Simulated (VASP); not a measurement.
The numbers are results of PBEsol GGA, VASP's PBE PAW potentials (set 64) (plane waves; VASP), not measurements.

A VASP calculation is set up with these files.

**INCAR**
```
! general
SYSTEM    =  PdF4
PREC      =  Accurate
ENCUT     =  520
LREAL     =  F
LASPH     =  T

! electronic loop
EDIFF     =  1E-7
NELM      =  100
ALGO      =  Normal
LMAXMIX   =  4

! smearing
ISMEAR    =  0
SIGMA     =  0.01

! functional
GGA       =  PS

! ions
ISIF      =  2

! output
LWAVE     =  F
LCHARG    =  F

! other
LCALCPOL  =  T
DIPOL     =  0.123 0.137 0.151
```

**KPOINTS**
```
Automatic
0
gamma
6 6 6
0 0 0
```

File POSCAR:
```
PdF4
1
    0.0000000000     4.6880320816     2.9079007482
    4.5925785492     0.0000000000     2.9079007482
    4.5925785492     4.6880320816     0.0000000000
Pd F
2 8
Direct
  0.2861002644   0.2861002644   0.7138997356
  0.5361002644   0.5361002644   0.9638997356
  0.7092388547   0.7362824902   0.9954524846
  0.7362824902   0.7092388547   0.5590261705
  0.6909738295   0.2545475154   0.5137175098
  0.2545475154   0.6909738295   0.5407611453
  0.7780658461   0.2133125446   0.0167636904
  0.2133125446   0.7780658461   0.9918579190
  0.2581420810   0.2332363096   0.0366874554
  0.2332363096   0.2581420810   0.4719341539
```

POTCAR, in this order: Pd F (PBE.64 set). Program: vasp_std.

Output

OUTCAR:
```
 ion  position               nearest neighbor table
   1  0.286  0.286  0.714-   5 1.80   6 1.80   9 1.87  10 1.87   8 2.21   7 2.21
   2  0.536  0.536  0.964-   3 1.80   4 1.80   8 1.87   7 1.87  10 2.21   9 2.21
   3  0.709  0.736  0.995-   2 1.80
   4  0.736  0.709  0.559-   2 1.80
   5  0.691  0.255  0.514-   1 1.80
   6  0.255  0.691  0.541-   1 1.80
   7  0.778  0.213  0.017-   2 1.87   1 2.21
   8  0.213  0.778  0.992-   2 1.87   1 2.21
   9  0.258  0.233  0.037-   1 1.87   2 2.21
  10  0.233  0.258  0.472-   1 1.87   2 2.21
  LATTYP: Found a face centered orthorhombic cell.
 ALAT       =     5.8158014964
 B/A-ratio  =     1.5793450145
 C/A-ratio  =     1.6121705957
 Subroutine PRICEL returns:
 Original cell was already a primitive cell.
 Subroutine GETGRP returns: Found  4 space group operations
The static configuration has the point symmetry C_2 .
 The point group associated with its full space group is C_2v.
The dynamic configuration has the point symmetry C_2 .
 Subroutine INISYM returns: Found  4 space group operations
 Subroutine IBZKPT returns following result:
 Found     46 irreducible k-points:

 Following reciprocal coordinates:
            Coordinates               Weight
  0.000000  0.000000  0.000000      1.000000
  0.166667 -0.000000  0.000000      8.000000
  0.333333  0.000000  0.000000      8.000000
  0.500000  0.000000  0.000000      4.000000
  0.166667  0.166667  0.000000      2.000000
  0.333333  0.166667  0.000000      8.000000
  0.500000  0.166667  0.000000      8.000000
 -0.333333  0.166667  0.000000      8.000000
 -0.166667  0.166667 -0.000000      4.000000
  0.333333  0.333333  0.000000      2.000000
  0.500000  0.333333  0.000000      8.000000
 -0.333333  0.333333 -0.000000      4.000000
  0.500000  0.500000  0.000000      1.000000
  0.166667  0.000000  0.166667      2.000000
  0.333333  0.000000  0.166667      8.000000
  0.500000 -0.000000  0.166667      8.000000
 -0.333333  0.000000  0.166667      8.000000
 -0.166667  0.000000  0.166667      4.000000
  0.000000  0.166667  0.166667      2.000000
  0.333333  0.166667  0.166667      4.000000
  0.500000  0.166667  0.166667      8.000000
 -0.333333  0.166667  0.166667      8.000000
 -0.166667  0.166667  0.166667      8.000000
  0.500000  0.333333  0.166667      4.000000
 -0.333333  0.333333  0.166667      8.000000
 -0.166667  0.333333  0.166667      4.000000
  0.333333  0.500000  0.166667      4.000000
 -0.333333  0.500000  0.166667      2.000000
  0.333333 -0.333333  0.166667      8.000000
  0.500000 -0.333333  0.166667      2.000000
  0.333333 -0.166667  0.166667      4.000000
  0.333333  0.000000  0.333333      2.000000
  0.500000 -0.000000  0.333333      8.000000
 -0.333333  0.000000  0.333333      4.000000
  0.500000  0.166667  0.333333      4.000000
 -0.333333  0.166667  0.333333      8.000000
 -0.166667  0.166667  0.333333      4.000000
  0.000000  0.333333  0.333333      2.000000
 -0.333333  0.333333  0.333333      4.000000
 -0.166667  0.333333  0.333333      8.000000
 Subroutine IBZKPT_HF returns following result:
   k-points           NKPTS =     46   k-points in BZ     NKDIM =     46   number of bands    NBANDS=     45
   number of dos      NEDOS =    301   number of ions     NIONS =     10
   total plane-waves  NPLWV =  84000
   dimension x,y,z NGX =    42 NGY =   40 NGZ =   50
   dimension x,y,z NGXF=    84 NGYF=   80 NGZF=  100
   ions per type =               2   8
   PREC   = accura    normal or accurate (medium, high low for compatibility)
...
```

**OSZICAR**
```
       N       E                     dE             d eps       ncg     rms          rms(c)
DAV:   1     0.607634092082E+03    0.60763E+03   -0.44585E+04  4140   0.166E+03
DAV:   2    -0.129168562083E+02   -0.62055E+03   -0.59738E+03  4743   0.402E+02
DAV:   3    -0.503242207965E+02   -0.37407E+02   -0.37182E+02  4515   0.106E+02
DAV:   4    -0.507163482149E+02   -0.39213E+00   -0.39182E+00  4702   0.116E+01
DAV:   5    -0.507213185701E+02   -0.49704E-02   -0.49698E-02  4505   0.125E+00    0.481E+01
DAV:   6    -0.403380017935E+02    0.10383E+02   -0.49838E+01  4420   0.597E+01    0.311E+01
DAV:   7    -0.384681996280E+02    0.18698E+01   -0.97143E+00  4425   0.343E+01    0.166E+01
DAV:   8    -0.382017333933E+02    0.26647E+00   -0.20240E+00  4565   0.127E+01    0.509E+00
DAV:   9    -0.381850851509E+02    0.16648E-01   -0.16370E-01  4465   0.298E+00    0.150E+00
DAV:  10    -0.381708889312E+02    0.14196E-01   -0.32514E-02  4490   0.147E+00    0.542E-01
DAV:  11    -0.381699568020E+02    0.93213E-03   -0.85473E-03  4555   0.649E-01    0.142E-01
DAV:  12    -0.381698308382E+02    0.12596E-03   -0.67022E-04  4600   0.236E-01    0.815E-02
DAV:  13    -0.381698240762E+02    0.67620E-05   -0.17346E-04  4560   0.840E-02    0.333E-02
DAV:  14    -0.381698157256E+02    0.83506E-05   -0.25465E-05  4794   0.475E-02    0.122E-02
DAV:  15    -0.381698161993E+02   -0.47368E-06   -0.83908E-06  4495   0.167E-02    0.573E-03
DAV:  16    -0.381698160461E+02    0.15321E-06   -0.75284E-07  4540   0.570E-03    0.110E-03
DAV:  17    -0.381698160306E+02    0.15451E-07   -0.43906E-08  2535   0.156E-03
   1 F= -.38169816E+02 E0= -.38169816E+02  d E =-.340778E-22
```

OUTCAR:
```
------------------------ aborting loop because EDIFF is reached ----------------------------------------
  FORCE on cell =-STRESS in cart. coord.  units (eV):
  Direction    XX          YY          ZZ          XY          YZ          ZX
  --------------------------------------------------------------------------------------
  Total        6.9469431      7.3701865     -0.7240620      0.0000000      0.0000000      0.0000000
  in kB       88.8889095     94.3044783     -9.2646622      0.0000000      0.0000000      0.0000000
  external PRESSURE =      57.9762419 kB  Pullay stress =       0.0000000 kB
  volume of cell :      125.22
      direct lattice vectors                 reciprocal lattice vectors
     0.000000000  4.688032082  2.907900748    -0.108871301  0.106654560  0.171945346
     4.592578549  0.000000000  2.907900748     0.108871301 -0.106654560  0.171945346
     4.592578549  4.688032082  0.000000000     0.108871301  0.106654560 -0.171945346
 POSITION                                       TOTAL-FORCE (eV/Angst)
 -----------------------------------------------------------------------------------
      4.59258      4.68803      1.66390         0.000000     -0.000000     -4.884023
      6.88887      7.03205      3.11785         0.000000      0.000000     -4.884023
      7.95313      7.99165      4.20343         0.733555      0.635066      1.115191
      5.82461      6.07245      4.20343        -0.733555     -0.635066      1.115191
      3.52832      5.64763      2.74948        -0.733555      0.635066      1.115191
      5.65684      3.72843      2.74948         0.733555     -0.635066      1.115191
      1.05664      3.72619      2.88283        -1.202915      1.232489      1.326820
      8.12851      5.64988      2.88283         1.202915     -1.232489      1.326820
      1.23965      1.38217      1.42888         1.202915      1.232489      1.326820
      3.35293      3.30586      1.42888        -1.202915     -1.232489      1.326820
 -----------------------------------------------------------------------------------
    total drift:                               -0.000020      0.000032     -0.000495
  FREE ENERGIE OF THE ION-ELECTRON SYSTEM (eV)
  ---------------------------------------------------
  free  energy   TOTEN  =       -38.1698160306 eV

  energy  without entropy=      -38.1698160306  energy(sigma->0) =      -38.16981603

            Ionic dipole moment: p[ion]=(   -13.26337    -8.55097   -14.78027 ) |e| Angst

 Total electronic dipole moment: p[elc]=(     4.59258     4.68803     1.32157 ) |e| Angst
```
(Selected blocks of OUTCAR.)

The structure comes from a computed database's PdF4 entry (Fdd2); how it stands against other phases isn't given here. It was relaxed first.
